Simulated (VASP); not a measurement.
BeSiAs2 (strained II-IV-V2 ordering on zincblende lattice), PBE single-point calculation: VASP's output and the unnamed code's

POSCAR

```
Be Si As
 1.0000000000000000
     1.8862829613222050    1.0890459754871800    6.0017056472999997
    -1.8862829613222050    1.0890459754871800    6.0017056472999997
     0.0000000000000000   -2.1780919509743599    6.0017056472999997
 Be  Si  As
   1   1   2
Cartesian
  1.8862829613222050  1.0890459754871802  6.1534885774993029
  0.0000000000000000 -0.0000000000000000  8.8713067843887785
  0.0000000000000000  0.0000000000000000  6.6026194536394831
 -0.0000000000000001  0.0000000000000000 15.8832454800974308
```

VASP ran with the recommended PBE PAW datasets (16 valence electrons in the cell).

From OUTCAR

```
k-points           NKPTS =     65   k-points in BZ     NKDIM =     65   number of bands    NBANDS=     16

   NELECT =      16.0000    total number of electrons

   dimension x,y,z NGX =    48 NGY =   48 NGZ =   48
   dimension x,y,z NGXF=    96 NGYF=   96 NGZF=   96

  energy-cutoff  :      520.00
  volume of cell :       73.97
      direct lattice vectors                 reciprocal lattice vectors
     1.886282961  1.089045975  6.001705647     0.265071577  0.153039147  0.055539767
    -1.886282961  1.089045975  6.001705647    -0.265071577  0.153039147  0.055539767
     0.000000000 -2.178091951  6.001705647     0.000000000 -0.306078293  0.055539767

 k-points in reciprocal lattice and weights: KPOINTS created by Atomic Simulation Env
   0.00000000  0.00000000  0.00000000       0.002
   0.12500000  0.00000000  0.00000000       0.012
   0.25000000  0.00000000  0.00000000       0.012
   0.37500000  0.00000000  0.00000000       0.012
   0.50000000  0.00000000  0.00000000       0.006
   0.12500000  0.12500000  0.00000000       0.012
   0.25000000  0.12500000  0.00000000       0.023
   0.37500000  0.12500000  0.00000000       0.023
   ...

 E-fermi :   5.2452

 k-point     1 :       0.0000    0.0000    0.0000
  band No.  band energies     occupation
      1      -8.8102      2.00000
      2      -5.9565      2.00000
      3      -2.3338      2.00000
      4       3.0684      2.00000
      5       3.0684      2.00000
      6       4.9052      2.00000
      7       5.2336      1.28140
      8       5.2336      1.28140
      9       5.6224      0.00000
     10       7.4185      0.00000
     11       7.4185      0.00000
     12       8.4260      0.00000
     13       9.0464      0.00000
     14       9.8145      0.00000
     15       9.8145      0.00000
     16      12.4010      0.00000

 k-point     2 :       0.1250    0.0000    0.0000
  band No.  band energies     occupation
      1      -8.6328      2.00000
      2      -5.8724      2.00000
      3      -2.1923      2.00000
      4       1.7588      2.00000
      5       2.7862      2.00000
      6       4.0903      2.00000
      7       4.4966      2.00000
      8       4.7590      2.00000
      9       6.5858      0.00000
     10       7.7682      0.00000
     11       8.1079      0.00000
     12       8.6871      0.00000
     13       9.3480      0.00000
     14      10.3101      0.00000
     15      10.4392      0.00000
     16      13.0155      0.00000

 k-point     3 :       0.2500    0.0000    0.0000
  band No.  band energies     occupation
      1      -8.1185      2.00000
      2      -5.6833      2.00000
      3      -1.9572      2.00000
      4       0.1678      2.00000
      5       2.2514      2.00000
      6       2.3880      2.00000
      7       3.4948      2.00000
      8       4.0142      2.00000
      9       6.5048      0.00000
     10       8.5681      0.00000
     11       9.3573      0.00000
     12       9.3741      0.00000
     13       9.9313      0.00000
     14      11.1024      0.00000
     15      11.8671      0.00000
     16      13.1079      0.00000

 k-point     4 :       0.3750    0.0000    0.0000
  band No.  band energies     occupation
      1      -7.3494      2.00000
      2      -5.6429      2.00000
      3      -2.3549      2.00000
      4      -0.0029      2.00000
      5       1.0706      2.00000
      6       1.8350      2.00000
      7       2.2983      2.00000
      8       3.4827      2.00000
      9       6.1709      0.00000
     10       8.5551      0.00000
     11       9.3770      0.00000
     12      10.2687      0.00000
     13      10.4157      0.00000
     14      12.0139      0.00000
     15      12.6773      0.00000
     16      13.2749      0.00000

 k-point     5 :       0.5000    0.0000    0.0000
  band No.  band energies     occupation
      1      -6.7565      2.00000
      2      -5.8946      2.00000
      3      -2.6818      2.00000
      4       0.2945      2.00000
      5       1.0042      2.00000
      6       1.2671      2.00000
      7       1.6847      2.00000
      8       3.2955      2.00000
      9       6.0326      0.00000
     10       8.4022      0.00000
     11       9.4087      0.00000
     12      10.5254      0.00000
     13      10.7807      0.00000
     14      11.4292      0.00000
     15      12.4723      0.00000
     16      13.2909      0.00000

 k-point     6 :       0.1250    0.1250    0.0000
  band No.  band energies     occupation
      1      -8.6226      2.00000
      2      -5.9156      2.00000
      3      -2.1155      2.00000
      4       1.7988      2.00000
      5       2.7182      2.00000
      6       3.7608      2.00000
      7       4.7173      2.00000
      8       4.9670      2.00000
      9       6.3852      0.00000
     10       7.8948      0.00000
     11       8.0248      0.00000
     12       8.6474      0.00000
     13       9.3386      0.00000
     14      10.4645      0.00000
     15      10.4874      0.00000
     16      12.8367      0.00000

 ...

  Total        1.2843330      1.2843330      3.0387103      0.0000000      0.0000000      0.0000000
  in kB       27.8169313     27.8169313     65.8143922      0.0000000      0.0000000      0.0000000
  external PRESSURE =      40.4827516 kB  Pullay stress =       0.0000000 kB

 POSITION                                       TOTAL-FORCE (eV/Angst)
 -----------------------------------------------------------------------------------
      0.00000      0.00000      0.15178         0.000000     -0.000000      0.013441
      0.00000      0.00000      8.87131         0.000000      0.000000      0.049894
      0.00000      0.00000      6.60262         0.000000     -0.000000     -0.324230
      0.00000      0.00000     15.88325         0.000000     -0.000000      0.260895
 -----------------------------------------------------------------------------------
    total drift:                               -0.000000      0.000000     -0.000172

  FREE ENERGIE OF THE ION-ELECTRON SYSTEM (eV)
  ---------------------------------------------------
  free  energy   TOTEN  =       -19.0703189475 eV

  energy  without entropy=      -19.0700760385  energy(sigma->0) =      -19.07019749
```

The two codes use different PAW datasets and cutoffs. VASP's cell holds 16 valence electrons and the unnamed code's 36. The unnamed code's stress includes a Pulay correction; VASP's doesn't.

Task: What does the unnamed code give for the same cell and level of theory?

Result: gap between bands v and c 0.04 eV; least direct gap 0.40 eV; pressure 3.7 GPa; largest force 0.28 eV/Å.

The unnamed code printed

```
SCF 1 converged in 7 iterations: F = -10441.409555 eV  dr2 = 9.18e-8
  greatest PAW one-centre occupation: 0.999 electrons in one spin orbital (limit 2), on the As atom at site 3 (counted from 0), in its partial waves of l = 2
NSCF: frozen V_eff on 9 k-points
SCF converged after 7 iterations
Free energy (F): -10441.409555 eV
Harris-Foulkes:  -10441.409555 eV  (|F-HF|=1.09e-8)
Internal energy: -10441.409334 eV  (E = F + TS)
E sigma→0 (E₀):  -10441.409444 eV
Entropy (-TS):   -0.000221 eV (-0.055 meV/atom)
Fermi energy:    8.541958 eV
--- Per-component energies (eV) ---
  E_band       = -495.185842
  E_kinetic    = 268.656148
  E_local      = -3903.292426  (includes V_loc(G=0)·N_el)
  E_nonlocal   = -1310.278131
  E_hartree    = 2108.760445
  E_xc         = -233.952042
  E_vxc        = -226.889359  (∫ρ·V_xc dr)
  E_paw        = -4243.323142  (= ΣΔE_a)
  E_vpaw       = 459.100110  (= ΣTr[D̂ρ^β])
  E_aug_tail   = 0.000024  (compensation charges beyond the density's cutoff)
  E_ewald      = -3127.980210
  E_smearing   = -0.000221  (= −TS)
  E_closure    = -0.000000  (closes the sum)
  Σ components = -10441.409555   (vs F -10441.409555, Δ=0.00e0)
--- Forces (eV/Å), atoms counted from 1 ---
  atom   1  Be    -0.00000000    -0.00000000     0.01835896
  atom   2  Si     0.00000000     0.00000000     0.02960676
  atom   3  As    -0.00000000    -0.00000000    -0.28492019
  atom   4  As    -0.00000000     0.00000000     0.23682744
  max |Σ_I F_I| component: 1.27e-4 eV/Å
--- Stress (GPa, compression-positive) ---
        2.484059       0.000000       0.000000
        0.000000       2.484059       0.000000
        0.000000       0.000000       6.182706
  P = ⅓ Tr σ = 3.7169 GPa (37.169 kbar)
--- Band table (eV; the first three rows and the last of 65) ---
  k-point 0: bands = ["-27.5634", "-27.5634", "-27.4990", "-27.4990", "-27.4854", "-26.3010", "-26.2468", "-26.2468", "-26.1511", "-26.1511", "-5.5158", "-2.6696", "0.9625", "6.3673", "6.3673", "8.1893", "8.5246", "8.5246", "8.9212", "10.7212", "10.7212", "11.7236", "12.3399"]
  k-point 1: bands = ["-27.5634", "-27.5629", "-27.4992", "-27.4990", "-27.4851", "-26.3008", "-26.2469", "-26.2468", "-26.1510", "-26.1506", "-5.3385", "-2.5858", "1.1038", "5.0595", "6.0860", "7.3828", "7.7852", "8.0515", "9.8833", "11.0678", "11.4094", "11.9875", "12.6481"]
  k-point 2: bands = ["-27.5635", "-27.5618", "-27.4996", "-27.4991", "-27.4845", "-26.3003", "-26.2473", "-26.2469", "-26.1507", "-26.1494", "-4.8246", "-2.3976", "1.3386", "3.4708", "5.5524", "5.6834", "6.7863", "7.3081", "9.8066", "11.8649", "12.6536", "12.6735", "13.2338"]
  k-point 64: bands = ["-27.5634", "-27.5634", "-27.4990", "-27.4990", "-27.4854", "-26.3010", "-26.2468", "-26.2468", "-26.1511", "-26.1511", "-5.2558", "-3.5014", "3.5927", "4.3591", "6.5122", "6.5122", "7.9654", "7.9654", "9.2679", "11.4767", "11.4767", "11.9625", "13.7955"]
```

Time and hardware: the PBE single point behind this (4 atoms in its input) took 2.9 min of wall time on one MPI rank of Intel Xeon Platinum 8488C. Launch command: `mpirun -np 1 vasp_std`. The host was shared with other jobs, which can slow a run.
